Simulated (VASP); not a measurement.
A periodic (110) film of GaN (zinc blende), modelled as strained bulk without surfaces. The strain is along the in-plane [001] axis, with the other in-plane axis held fixed and the normal axis and ions relaxed with PBEsol. Gaps from PBEsol in VASP (PAW), over mesh and path in the film cell's folded zone.

```tsv
strain (%)	gap (eV)
-1	1.733
+1	1.658
```

**Question.** Take the line through the two rows and predict the gap at +2 %.

**Answer.** The slope is -0.038 eV per cent, which gives 1.696 + (-0.038)(+2) = 1.62 eV. The run gave 1.58 eV, -0.04 eV from the line.

The compound is GaN in the zinc blende structure, a metastable form; wurtzite is the usual one.
